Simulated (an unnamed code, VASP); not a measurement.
# Tl2OsF6: VASP beside the unnamed code

Wanted: the spread between two codes on one cell, functional and k mesh. The cell is generated by rule, not measured, and may not be a known phase. The two relaxations start from unlike cells of this crystal (the structure described is the unnamed code's start), so only their ends are compared.

Program: the unnamed code. Level of theory: plane waves, with VASP 6.6.1 beside it; PBEsol. Results are calculated unless marked as measured.

The structure was built from a prototype and need not be the compound's stable phase.

## 1. The starting structure

The structure is cubic, space group Fm-3m (No. 225). Conventional cell: a = 8.736 Å, b = 8.736 Å, c = 8.736 Å, α = 90.00°, β = 90.00°, γ = 90.00°. Nearest to Tl lie 12 F at 3.09 Å. Nearest to Os lie 6 F at 2.08 Å. F has 1 Os at 2.08 Å nearest. Farther neighbours and most contacts between anions are not listed.

As a file:

```cif
data_structure
_symmetry_space_group_name_H-M 'Fm-3m'
_symmetry_Int_Tables_number 225
_cell_length_a 8.7364
_cell_length_b 8.7364
_cell_length_c 8.7364
_cell_angle_alpha 90.000
_cell_angle_beta 90.000
_cell_angle_gamma 90.000
_cell_volume 666.81
loop_
_atom_site_label
_atom_site_type_symbol
_atom_site_symmetry_multiplicity
_atom_site_Wyckoff_symbol
_atom_site_fract_x
_atom_site_fract_y
_atom_site_fract_z
_atom_site_occupancy
Tl1 Tl 8 c 0.25000 0.75000 0.75000 1
Os1 Os 4 a 0.00000 0.00000 0.00000 1
F1 F 24 e 0.50000 0.00000 0.73808 1
```

## 2. VASP: relaxation of cell and atoms, PBEsol

The relaxed volume is the usual yardstick between codes: in a stiff, nearly cubic crystal its relative difference is about their pressure difference at one cell divided by the bulk modulus.

Lines of VASP's logs that name or quote its potential files are left out.

INCAR reads:

```
SYSTEM = Tl2OsF6
PREC = Accurate
ENCUT = 600
EDIFF = 1E-07
NELM = 120
ISMEAR = -1
SIGMA = 0.02
LREAL = .FALSE.
ALGO = Normal
GGA = PS
NBANDS = 47
LASPH = .TRUE.
LORBIT = 11
LWAVE = .FALSE.
LCHARG = .FALSE.
ISIF = 3
IBRION = 2
NSW = 80
EDIFFG = -0.005
GGA_COMPAT = .FALSE.
NELMIN = 4
KPAR = 2
```

POSCAR reads:

```
Tl2OsF6
1.0
    0.0000000000      4.2559512388      4.2559512388
    4.2559512388      0.0000000000      4.2559512388
    4.2559512388      4.2559512388      0.0000000000
Tl Os F
2 1 6
Direct
    0.2500000000      0.2500000000      0.2500000000
    0.7500000000      0.7500000000      0.7500000000
    0.0000000000      0.0000000000      0.0000000000
    0.2298541778      0.2298541778      0.7701458222
    0.7701458222      0.7701458222      0.2298541778
    0.2298541778      0.7701458222      0.2298541778
    0.7701458222      0.2298541778      0.7701458222
    0.7701458222      0.2298541778      0.2298541778
    0.2298541778      0.7701458222      0.7701458222
```

KPOINTS reads:

```
Automatic mesh
0
Gamma
4 4 4
0 0 0
```

Potentials, in the order of the species: Tl_d, Os and F (PBE family, release 64).

Command:

```console
$ mpirun -np 2 vasp_std
```

Numbers of over 12 decimals in the logs are rounded to 6 here.

The log of the run:

```text
[banner, memory and clock lines left out]
running    2 mpi-ranks, on    1 nodes
 distrk:  each k-point on    1 cores,    2 groups
 distr:  one band on    1 cores,    1 groups

 POSCAR found type information on POSCAR TlOsF
 POSCAR found :  3 types and       9 ions
|                                                                             |
|               ----> ADVICE to this user running VASP <----                  |
|                                                                             |
|     You enforced a specific xc type in the INCAR file but a different       |
|     [... a line on the potential file left out ...]
|     I HOPE YOU KNOW WHAT YOU ARE DOING!                                     |
|                                                                             |

 LDA part: xc-table for (Slater+PW92), standard interpolation
 POSCAR, INCAR and KPOINTS ok, starting setup
 FFT: planning ... GRIDC
 FFT: planning ... GRID_SOFT
 FFT: planning ... GRID
 WAVECAR not read
 entering main loop
       N       E                     dE             d eps       ncg     rms          rms(c)
DAV:   1     0.637718709594E+03    0.63772E+03   -0.45453E+04   768   0.174E+03
DAV:   2    -0.351214125312E+01   -0.64123E+03   -0.62040E+03   864   0.424E+02
DAV:   3    -0.489691088831E+02   -0.45457E+02   -0.44901E+02   857   0.107E+02
DAV:   4    -0.496863042272E+02   -0.71720E+00   -0.71014E+00   775   0.151E+01
DAV:   5    -0.496991338467E+02   -0.12830E-01   -0.12815E-01   892   0.180E+00    0.447E+01
DAV:   6    -0.443548259505E+02    0.53443E+01   -0.24336E+01   960   0.285E+01    0.188E+01
DAV:   7    -0.440593149822E+02    0.29551E+00   -0.36428E+00   888   0.118E+01    0.155E+01
DAV:   8    -0.439289498910E+02    0.13037E+00   -0.49793E-01   872   0.485E+00    0.340E+00
DAV:   9    -0.439158886047E+02    0.13061E-01   -0.69734E-02   823   0.160E+00    0.590E-01
DAV:  10    -0.439159236654E+02   -0.35061E-04   -0.60305E-03   872   0.442E-01    0.292E-01
DAV:  11    -0.439156635791E+02    0.26009E-03   -0.12003E-03   856   0.233E-01    0.182E-01
DAV:  12    -0.439157892111E+02   -0.12563E-03   -0.16863E-04   752   0.851E-02    0.249E-02
DAV:  13    -0.439157908629E+02   -0.16518E-05   -0.14311E-05   827   0.243E-02    0.355E-02
DAV:  14    -0.439157906774E+02    0.18553E-06   -0.57499E-06   911   0.149E-02    0.728E-03
DAV:  15    -0.439157908226E+02   -0.14522E-06   -0.64918E-07   669   0.493E-03    0.297E-03
DAV:  16    -0.439157908014E+02    0.21227E-07   -0.55275E-08   495   0.133E-03
   1 F= -.43915791E+02 E0= -.43892199E+02  d E =-.439158E+02
 curvature:   0.00 expect dE= 0.000E+00 dE for cont linesearch  0.000E+00
 trial: gam= 0.00000 g(F)=  0.878E-05 g(S)=  0.493E-04 ort = 0.000E+00 (trialstep = 0.100E+01)
 search vector abs. value=  0.581E-04
 bond charge predicted
       N       E                     dE             d eps       ncg     rms          rms(c)
DAV:   1    -0.439163797118E+02   -0.58889E-03   -0.15150E-02   752   0.742E-01    0.195E-01
DAV:   2    -0.439158628520E+02    0.51686E-03   -0.19045E-03   787   0.257E-01    0.152E-01
DAV:   3    -0.439158036634E+02    0.59189E-04   -0.14360E-04   872   0.791E-02    0.645E-02
DAV:   4    -0.439157917297E+02    0.11934E-04   -0.44605E-05   752   0.332E-02    0.309E-02
DAV:   5    -0.439157898262E+02    0.19035E-05   -0.27513E-06   775   0.101E-02    0.205E-03
DAV:   6    -0.439157897714E+02    0.54770E-07   -0.47521E-07   795   0.435E-03
   2 F= -.43915790E+02 E0= -.43892164E+02  d E =0.102998E-05
 trial-energy change:    0.000001  1 .order    0.000000   -0.000058    0.000058
 step:   0.4874(harm=  0.4987)  dis= 0.00013  next Energy=   -43.915805 (dE=-0.140E-04)
 bond charge predicted
       N       E                     dE             d eps       ncg     rms          rms(c)
DAV:   1    -0.439159590892E+02   -0.16926E-03   -0.39862E-03   752   0.381E-01    0.100E-01
DAV:   2    -0.439158226500E+02    0.13644E-03   -0.50181E-04   787   0.132E-01    0.783E-02
DAV:   3    -0.439158069626E+02    0.15687E-04   -0.37598E-05   865   0.404E-02    0.333E-02
DAV:   4    -0.439158045200E+02    0.24426E-05   -0.11685E-05   752   0.170E-02    0.158E-02
DAV:   5    -0.439158050163E+02   -0.49631E-06   -0.71480E-07   719   0.515E-03    0.103E-03
DAV:   6    -0.439158049789E+02    0.37331E-07   -0.11486E-07   376   0.225E-03
   3 F= -.43915805E+02 E0= -.43892197E+02  d E =-.141776E-04
 curvature:  -0.25 expect dE=-0.146E-05 dE for cont linesearch -0.572E-08
 trial: gam= 0.12069 g(F)=  0.521E-05 g(S)=  0.639E-06 ort =-0.115E-05 (trialstep = 0.897E+00)
 search vector abs. value=  0.642E-05
 reached required accuracy - stopping structural energy minimisation
```

From OUTCAR (step 2):

```text
ion  position               nearest neighbor table
   1  0.250  0.250  0.250-   5 3.01   7 3.01   8 3.01   5 3.01   6 3.01   9 3.01   4 3.01   7 3.01
                             9 3.01   4 3.01   6 3.01   8 3.01   3 3.69   3 3.69   3 3.69   3 3.69
   2  0.750  0.750  0.750-   5 3.01   7 3.01   9 3.01   5 3.01   6 3.01   8 3.01   4 3.01   7 3.01
                             8 3.01   4 3.01   6 3.01   9 3.01   3 3.69   3 3.69   3 3.69   3 3.69
   3  0.000  0.000  0.000-   4 1.96   5 1.96   6 1.96   7 1.96   8 1.96   9 1.96   2 3.69   2 3.69
                             1 3.69   2 3.69   2 3.69   1 3.69   1 3.69   1 3.69
   4  0.230  0.230  0.770-   3 1.96   2 3.01   1 3.01   2 3.01   1 3.01
   5  0.770  0.770  0.230-   3 1.96   2 3.01   2 3.01   1 3.01   1 3.01
   6  0.230  0.770  0.230-   3 1.96   2 3.01   1 3.01   2 3.01   1 3.01
   7  0.770  0.230  0.770-   3 1.96   2 3.01   2 3.01   1 3.01   1 3.01
   8  0.770  0.230  0.230-   3 1.96   2 3.01   1 3.01   2 3.01   1 3.01
   9  0.230  0.770  0.770-   3 1.96   2 3.01   2 3.01   1 3.01   1 3.01

  LATTYP: Found a face centered cubic cell.
 ALAT       =     8.5119024776

 Subroutine GETGRP returns: Found 48 space group operations
 (whereof 48 operations were pure point group operations)

The static configuration has the point symmetry O_h .

 Found      8 irreducible k-points:

   k-points           NKPTS =      8   k-points in BZ     NKDIM =      8   number of bands    NBANDS=     47

   dimension x,y,z NGX =    48 NGY =   48 NGZ =   48
   dimension x,y,z NGXF=    96 NGYF=   96 NGZF=   96

   ENCUT  =  600.0 eV  44.10 Ry    6.64 a.u.  12.02 12.02 12.02*2*pi/ulx,y,z

   NELECT =      76.0000    total number of electrons

 k-points in reciprocal lattice and weights: Automatic mesh
   0.00000000  0.00000000  0.00000000       0.016
   0.25000000  0.00000000  0.00000000       0.125
   0.50000000  0.00000000  0.00000000       0.062
   0.25000000  0.25000000  0.00000000       0.094
   0.50000000  0.25000000  0.00000000       0.375
  -0.25000000  0.25000000  0.00000000       0.188
   0.50000000  0.50000000  0.00000000       0.047
  -0.25000000  0.50000000  0.25000000       0.094

 average (electrostatic) potential at core
       1 -86.1232       2 -86.1232       3 -50.7126       4 -77.5122       5 -77.5122
       6 -77.5122       7 -77.5122       8 -77.5122       9 -77.5122

 E-fermi :   2.3282

 k-point     1 :       0.0000    0.0000    0.0000
  band No.  band energies     occupation
    ...
     35      -1.6461      2.00000
     36      -1.4933      2.00000
     37       2.1337      1.99988
     38       2.1338      1.99988
     39       2.1339      1.99988
     40       5.9877      0.00000
     41       5.9878      0.00000
     42       6.8756      0.00000
     43       6.8756      0.00000
     44       6.8756      0.00000
    ...

 k-point     2 :       0.2500    0.0000    0.0000
  band No.  band energies     occupation
    ...
     35      -1.4378      2.00000
     36      -1.0283      2.00000
     37       2.2106      1.99443
     38       2.2107      1.99441
     39       2.2122      1.99397
     40       5.8863      0.00000
     41       5.8864      0.00000
     42       6.2950      0.00000
     43       6.8346      0.00000
     44       6.8346      0.00000
    ...

 k-point     3 :       0.5000    0.0000    0.0000
  band No.  band energies     occupation
    ...
     35      -1.1057      2.00000
     36      -0.4278      2.00000
     37       2.2866      1.77810
     38       2.2866      1.77743
     39       2.3129      1.36538
     40       5.7711      0.00000
     41       5.7712      0.00000
     42       5.9384      0.00000
     43       6.0842      0.00000
     44       6.9902      0.00000
    ...

  Total        0.0063031      0.0063031      0.0063031     -0.0000000      0.0000000      0.0000000
  in kB        0.0654721      0.0654721      0.0654721     -0.0000000      0.0000000      0.0000000
  external PRESSURE =       0.0654721 kB  Pullay stress =       0.0000000 kB

  energy-cutoff  :      600.00
  volume of cell :      154.24
      direct lattice vectors                 reciprocal lattice vectors
     0.000000000  4.256566815  4.256566815    -0.117465559  0.117465559  0.117465559
     4.256566815  0.000000000  4.256566815     0.117465559 -0.117465559  0.117465559
     4.256566815  4.256566815 -0.000000000     0.117465559  0.117465559 -0.117465559

 POSITION                                       TOTAL-FORCE (eV/Angst)
 -----------------------------------------------------------------------------------
      2.12828      2.12828      2.12828        -0.000000     -0.000000     -0.000000
      6.38485      6.38485      6.38485        -0.000000     -0.000000      0.000000
      0.00000      0.00000      0.00000        -0.000000      0.000000      0.000000
      4.25657      4.25657      1.95691        -0.000000      0.000000     -0.004244
      4.25657      4.25657      6.55622        -0.000000      0.000000      0.004244
      4.25657      1.95691      4.25657        -0.000000     -0.004244      0.000000
      4.25657      6.55622      4.25657        -0.000000      0.004244     -0.000000
      1.95691      4.25657      4.25657        -0.004244      0.000000      0.000000
      6.55622      4.25657      4.25657         0.004244      0.000000     -0.000000
 -----------------------------------------------------------------------------------
    total drift:                               -0.000000     -0.000000     -0.000000

  FREE ENERGIE OF THE ION-ELECTRON SYSTEM (eV)
  ---------------------------------------------------
  free  energy   TOTEN  =       -43.9158049789 eV

  energy  without entropy=      -43.8685894709  energy(sigma->0) =      -43.89219722

 reached required accuracy - stopping structural energy minimisation

 total charge
# of ion       s       p       d       tot
------------------------------------------
    1        1.325   0.068   9.676  11.070
    2        1.325   0.068   9.676  11.070
    3        0.528   0.752   5.875   7.155
    4        1.736   4.300   0.000   6.036
    5        1.736   4.300   0.000   6.036
    6        1.736   4.300   0.000   6.036
    7        1.736   4.300   0.000   6.036
    8        1.736   4.300   0.000   6.036
    9        1.736   4.300   0.000   6.036
--------------------------------------------------
tot         13.595  26.686  25.228  65.510

[... 3 further parts left out ...]
```

CONTCAR:

```
Tl2OsF6
   1.00000000000000
     0.0000000000000000    4.2565668149642972    4.2565668149642972
     4.2565668149642972    0.0000000000000000    4.2565668149642972
     4.2565668149642972    4.2565668149642972   -0.0000000000000000
  Tl              Os              F
     2     1     6
Direct
     0.2500000000000000    0.2500000000000000    0.2500000000000000
     0.7500000000000000    0.7500000000000000    0.7500000000000000
     0.0000000000000000    0.0000000000000000    0.0000000000000000
     0.2298693959463881    0.2298693959463881    0.7701306040536120
     0.7701306040536120    0.7701306040536120    0.2298693959463881
     0.2298693959463881    0.7701306040536120    0.2298693959463881
     0.7701306040536120    0.2298693959463881    0.7701306040536120
     0.7701306040536120    0.2298693959463881    0.2298693959463881
     0.2298693959463881    0.7701306040536120    0.7701306040536120
```

This run has no spin polarisation, so a moment on Os, if there is one, isn't seen. The k-mesh is coarse for a metal. The run keeps the 48 symmetry operations of its start, so it cannot find a distortion of lower symmetry.

[end of part 1 of 2]

[Lines on the potential files, build, host, timing and source positions are cut from VASP's logs without a mark.]

[Logs are printed without paths, hosts, clocks, repeated set-up lines and the standing remarks that a program may print on its own settings, such as how far it seeks lower states.]

[Hosts, paths, dates, database ids (printed as entryN), source tags and the programs' standing remarks are cut or masked in the printed files.]

[VASP runs that did not converge can be left out without a line of their own.]
